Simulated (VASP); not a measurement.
All values below come from modified Becke-Johnson potential (mBJ), VASP's PBE PAW potentials (set 64) (plane waves; VASP).

A VASP calculation is set up with these files.

**KPOINTS**
```
Automatic mesh
0
gamma
 5 7 7
```

### KPOINTS_OPT
```
k-points along high-symmetry lines
15
Line-mode
Reciprocal
  0.000000   0.000000   0.000000 ! GAMMA
  0.500000   0.500000   0.000000 ! S

  0.000000   0.000000   0.000000 ! GAMMA
  0.000000   0.000000   0.500000 ! Z

  0.000000   0.000000   0.000000 ! GAMMA
  0.500000   0.000000   0.000000 ! X

  0.000000   0.000000   0.000000 ! GAMMA
  0.000000   0.500000   0.000000 ! Y

  0.000000   0.000000   0.000000 ! GAMMA
  0.500000   0.000000   0.500000 ! U

  0.000000   0.000000   0.000000 ! GAMMA
  0.000000   0.500000   0.500000 ! T

  0.500000   0.500000   0.000000 ! S
  0.500000   0.500000   0.500000 ! R

  0.000000   0.000000   0.500000 ! Z
  0.500000   0.500000   0.500000 ! R
```

**POSCAR**
```
BAs
1
    4.8685864434     0.0000000000     0.0000000000
    0.0000000000     3.4482526442     0.0000000000
    0.0000000000     0.0000000000     3.3612372845
B As
2 2
Direct
  0.9989812009   0.0000000000   0.0000000000
  0.4989812009   0.5000000000   0.5000000000
  0.2510187991   0.0000000000   0.5000000000
  0.7510187991   0.5000000000   0.0000000000
```

### INCAR
```
! general
SYSTEM  = BAs
PREC    = Accurate
ENCUT   = 520
LREAL   = .FALSE.   ! projection in real space or not
LASPH   = .TRUE.

! electronic loop
EDIFF   = 1E-6
NELM    = 200   ! most electronic steps
ALGO    = Normal   ! blocked Davidson
LMAXMIX = 4
LMIXTAU = .TRUE.

! smearing
ISMEAR  = 0   ! Gaussian
SIGMA   = 0.05   ! width (eV)

! functional
METAGGA = MBJ

! ions
ISIF    = 0

! output
LWAVE   = .FALSE.
LCHARG  = .FALSE.
LORBIT  = 11   ! lm-projected
```

POTCAR, in this order: B As (PBE.64 set). Program: vasp_std. Read from the step before: WAVECAR.

Output

File OSZICAR:
```
       N       E                     dE             d eps       ncg     rms          rms(c)
DAV:   1     0.231104468937E+03    0.23110E+03   -0.22256E+00  1152   0.188E+01    0.163E+00
DAV:   2     0.230948702926E+03   -0.15577E+00   -0.20407E+00  1152   0.141E+01    0.334E+00
DAV:   3     0.230899216611E+03   -0.49486E-01   -0.63710E-02  1492   0.180E+00    0.383E+00
DAV:   4     0.231163256035E+03    0.26404E+00   -0.84983E-03  1348   0.864E-01    0.350E+00
DAV:   5     0.231922318699E+03    0.75906E+00   -0.76253E-02  1236   0.221E+00    0.269E+00
DAV:   6     0.232190118307E+03    0.26780E+00   -0.23639E-02  1240   0.104E+00    0.237E+00
DAV:   7     0.232278086316E+03    0.87968E-01   -0.24875E-03  1384   0.479E-01    0.214E+00
DAV:   8     0.232256337543E+03   -0.21749E-01   -0.75127E-03  1368   0.601E-01    0.164E+00
DAV:   9     0.232268779700E+03    0.12442E-01   -0.19253E-03  1464   0.315E-01    0.128E+00
DAV:  10     0.232298740707E+03    0.29961E-01   -0.32252E-03  1476   0.366E-01    0.816E-01
DAV:  11     0.232309100016E+03    0.10359E-01   -0.62048E-03  1316   0.602E-01    0.124E-01
DAV:  12     0.232304946799E+03   -0.41532E-02   -0.18125E-03  1472   0.308E-01    0.259E-02
DAV:  13     0.232300212845E+03   -0.47340E-02   -0.20738E-04  1276   0.131E-01    0.251E-02
DAV:  14     0.232301340829E+03    0.11280E-02   -0.26237E-05  1364   0.440E-02    0.899E-03
DAV:  15     0.232296025841E+03   -0.53150E-02   -0.10322E-05  1244   0.338E-02    0.197E-02
DAV:  16     0.232297415420E+03    0.13896E-02   -0.36966E-06  1244   0.170E-02    0.563E-03
DAV:  17     0.232297691681E+03    0.27626E-03   -0.64080E-07   660   0.830E-03    0.318E-03
DAV:  18     0.232297758968E+03    0.67287E-04   -0.59745E-08   616   0.234E-03    0.187E-03
DAV:  19     0.232297939199E+03    0.18023E-03   -0.24660E-08   612   0.152E-03    0.805E-04
DAV:  20     0.232297956202E+03    0.17003E-04   -0.83151E-09   600   0.675E-04    0.166E-04
DAV:  21     0.232297945633E+03   -0.10568E-04   -0.19560E-09   612   0.417E-04    0.632E-05
DAV:  22     0.232297953920E+03    0.82863E-05   -0.44305E-10   608   0.193E-04    0.206E-05
DAV:  23     0.232297956829E+03    0.29097E-05   -0.92282E-11   604   0.758E-05    0.261E-05
DAV:  24     0.232297954880E+03   -0.19499E-05   -0.37595E-11   608   0.472E-05    0.180E-05
DAV:  25     0.232297953875E+03   -0.10042E-05   -0.12780E-11   592   0.288E-05    0.147E-05
DAV:  26     0.232297952126E+03   -0.17490E-05   -0.82783E-12   600   0.209E-05    0.703E-06
DAV:  27     0.232297950428E+03   -0.16983E-05   -0.27825E-12   588   0.146E-05    0.370E-06
DAV:  28     0.232297948914E+03   -0.15144E-05   -0.26302E-12   600   0.684E-06    0.311E-06
DAV:  29     0.232297948488E+03   -0.42576E-06    0.63237E-13   592   0.473E-06
   1 F= 0.23229795E+03 E0= 0.23229795E+03  d E =-.278839E-13
       N       E                     dE             ncg
       N       E                     dE             ncg
       N       E                     dE             ncg
```

OUTCAR:
```
------------------------ aborting loop because EDIFF is reached ----------------------------------------
  volume of cell :       56.43
      direct lattice vectors                 reciprocal lattice vectors
     4.868586443  0.000000000  0.000000000     0.205398428  0.000000000  0.000000000
     0.000000000  3.448252644  0.000000000     0.000000000  0.290001953  0.000000000
     0.000000000  0.000000000  3.361237285     0.000000000  0.000000000  0.297509493
  FREE ENERGIE OF THE ION-ELECTRON SYSTEM (eV)
  ---------------------------------------------------
  free  energy   TOTEN  =       232.2979484879 eV

  energy  without entropy=      232.2979484879  energy(sigma->0) =      232.29794849

     CMBJ =    1.0000

     CMBJA=   -0.0120

     CMBJB=    1.0230

     CMBJE=    0.5000

    CMBJ =    1.2115

 total charge

# of ion       s       p       d       tot
------------------------------------------
    1        0.661   1.115   0.000   1.776
    2        0.661   1.115   0.000   1.776
    3        1.197   1.679   0.095   2.971
    4        1.197   1.679   0.095   2.971
--------------------------------------------------
tot          3.717   5.588   0.189   9.493
```
(Selected blocks of OUTCAR.)

OUTCAR:
```
 val. band max:        5.6619567468   @ k =   0.0000   0.0000   0.0000

 cond. band min:       7.3008048502   @ k =   0.0000   0.4286   0.4286


 Fermi energy:         5.8972298473

 k-point     1 :       0.0000    0.0000    0.0000
  band No.  band energies     occupation
      1      -9.4205      2.00000
      2      -5.3975      2.00000
      3      -2.8948      2.00000
      4       1.6172      2.00000
      5       1.9902      2.00000
      6       5.4374      2.00000
      7       5.4641      2.00000
      8       5.6620      2.00000
      9       7.4272      0.00000
     10       7.9697      0.00000
     11       9.0655      0.00000
     12       9.2492      0.00000

 k-point     2 :       0.2000    0.0000    0.0000
  band No.  band energies     occupation
      1      -9.2111      2.00000
      2      -6.3077      2.00000
      3      -1.7168      2.00000
      4       1.8332      2.00000
      5       2.2013      2.00000
      6       4.4672      2.00000
      7       4.7039      2.00000
      8       4.9647      2.00000
      9       7.3661      0.00000
     10       8.5656      0.00000
     11       8.8731      0.00000
     12      10.0979      0.00000

 k-point     3 :       0.4000    0.0000    0.0000
  band No.  band energies     occupation
      1      -8.5903      2.00000
      2      -7.5884      2.00000
      3       0.3327      2.00000
      4       2.4690      2.00000
      5       2.5036      2.00000
      6       2.8212      2.00000
      7       3.4774      2.00000
      8       3.7974      2.00000
      9       7.5962      0.00000
     10       8.1652      0.00000
     11       9.8854      0.00000
     12      11.4401      0.00000

 k-point     4 :       0.0000    0.1429    0.0000
  band No.  band energies     occupation
      1      -9.2099      2.00000
      2      -5.3849      2.00000
      3      -2.7700      2.00000
      4       0.7669      2.00000
      5       2.1706      2.00000
      6       4.0254      2.00000
...
```

mBJ is a potential without an energy functional, so only the levels count.

The compound is BAs in the zinc blende structure. This cell is a film held at an in-plane strain of +2 % and +2 %.
